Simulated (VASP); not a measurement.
Data:

```
NbC
1.0
    0.00000     2.27979     2.27979
    2.27979     0.00000     2.27979
    2.27979     2.27979     0.00000
Nb C
1 1
Direct
  0.00000   0.00000   0.00000
  0.50000   0.50000   0.50000
```

Computed with SCAN meta-GGA, VASP's PBE PAW potentials (set 64) (plane waves; VASP). Numerical set-up: 520 eV cut-off, 14×14×14 Γ-centred mesh, first-order Methfessel-Paxton smearing of 0.10 eV, potentials Nb_sv C.

### Question
The job: NbC (rock salt), 2 atoms, SCAN, static run, 520 eV, 14×14×14 Γ-centred mesh. Roughly how much core time does it take on a busy server core?

### Answer
About 6 core-minutes (one run on a shared machine, a rough figure). It had 104 irreducible k-points, 12 bands, up to 650 plane waves and 25 electronic steps.

The compound is NbC in the rock salt structure. This cell is one point of a volume scan, at 1.06 of the reference volume.
